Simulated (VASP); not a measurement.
Here is the system:

```
MnAs
1.0
    1.81353    -3.14112     0.00000
    1.81353     3.14112     0.00000
    0.00000     0.00000     5.43751
Mn As
2 2
Direct
  0.00000   0.00000   0.50000
  0.00000   0.00000   0.00000
  0.33333   0.66667   0.25000
  0.66667   0.33333   0.75000
```
Starting moments (μB, in the order of the record's atoms Mn Mn As As): 2.7 2.7 -0.1 -0.1.

Calculation: rev-vdW-DF2, VASP's PBE PAW potentials (set 64) (plane waves; VASP). Settings: 520 eV cut-off, Gaussian smearing of 0.050 eV, potentials Mn_pv As.

**Question.** Estimate the cell moment, band gap (along the path) with the smallest direct gap where there is one.

**Answer.** 
```
Item                                                         Result
-------------------------  ----------------------------------------
band gap (along the path)  none (metal, semimetal or under 0.01 eV)
cell moment                                                 5.18 μB
```

Only differences to runs with the same potentials and settings are physical.

The compound is MnAs in the NiAs type structure. It was relaxed first, which changed the volume by -9 %.
